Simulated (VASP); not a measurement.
A convergence study with VASP on TiN (rock salt): one setting is varied, all else stays as given below, so the limit is that of these other settings.

```
TiN
1.0
    0.00000     2.12000     2.12000
    2.12000     0.00000     2.12000
    2.12000     2.12000     0.00000
Ti N
1 1
Direct
  0.00000   0.00000   0.00000
  0.50000   0.50000   0.50000
```

Computed with LDA (Ceperley-Alder, Perdew-Zunger), VASP's LDA PAW potentials (set 64) (plane waves; VASP). The tightest run used: 700 eV cut-off, 25×25×25 Γ-centred mesh, tetrahedra with Blöchl corrections, potentials Ti_sv N.

Problem. The settings run are 3×3×3 mesh; 4×4×4 mesh; 5×5×5 mesh; 6×6×6 mesh; 7×7×7 mesh; 8×8×8 mesh; 9×9×9 mesh; 10×10×10 mesh; 11×11×11 mesh; 12×12×12 mesh; 13×13×13 mesh; 14×14×14 mesh; 15×15×15 mesh; 16×16×16 mesh; 17×17×17 mesh; 18×18×18 mesh; 19×19×19 mesh; 20×20×20 mesh; 21×21×21 mesh; 22×22×22 mesh; 23×23×23 mesh; 24×24×24 mesh; 25×25×25 mesh. From which on does the stress (every component) stay within 0.5 GPa of the tightest run?

Solution. From 5×5×5 mesh on: it is off by 0.24 there and by no more than 0.5 in any finer run, while 4×4×4 mesh is off by 0.89.
| setting | E (eV/atom) | pressure (GPa) | irreducible k-points | difference judged (GPa) |
|---|---|---|---|---|
| 3×3×3 mesh | -10.9094 | -15.17 | 4 | 1.90 |
| 4×4×4 mesh | -10.8568 | -14.16 | 8 | 0.89 |
| 5×5×5 mesh | -10.8273 | -13.51 | 10 | 0.24 |
| 6×6×6 mesh | -10.8293 | -13.50 | 16 | 0.23 |
| 7×7×7 mesh | -10.8208 | -13.24 | 20 | 0.03 |
| 8×8×8 mesh | -10.8194 | -13.27 | 29 | 0.00 |
| 9×9×9 mesh | -10.8198 | -13.27 | 35 | 0.00 |
| 10×10×10 mesh | -10.8199 | -13.27 | 47 | 0.00 |
| 11×11×11 mesh | -10.8202 | -13.28 | 56 | 0.01 |
| 12×12×12 mesh | -10.8195 | -13.27 | 72 | 0.00 |
| 13×13×13 mesh | -10.8200 | -13.28 | 84 | 0.01 |
| 14×14×14 mesh | -10.8199 | -13.26 | 104 | 0.00 |
| 15×15×15 mesh | -10.8195 | -13.26 | 120 | 0.01 |
| 16×16×16 mesh | -10.8202 | -13.28 | 145 | 0.01 |
| 17×17×17 mesh | -10.8200 | -13.27 | 165 | 0.00 |
| 18×18×18 mesh | -10.8198 | -13.27 | 195 | 0.00 |
| 19×19×19 mesh | -10.8200 | -13.28 | 220 | 0.01 |
| 20×20×20 mesh | -10.8199 | -13.27 | 256 | 0.00 |
| 21×21×21 mesh | -10.8199 | -13.27 | 286 | 0.00 |
| 22×22×22 mesh | -10.8199 | -13.27 | 328 | 0.00 |
| 23×23×23 mesh | -10.8199 | -13.27 | 364 | 0.00 |
| 24×24×24 mesh | -10.8200 | -13.28 | 413 | 0.01 |
| 25×25×25 mesh | -10.8198 | -13.27 | 455 | 0.00 |

Left out are rungs that failed or repeat a setting and relaxations that didn't move; long series are thinned to 24 rows.

The compound is TiN in the rock salt structure. The cell was not relaxed at this level. The electron count is odd and the run is not spin-polarised, which forces a metal.
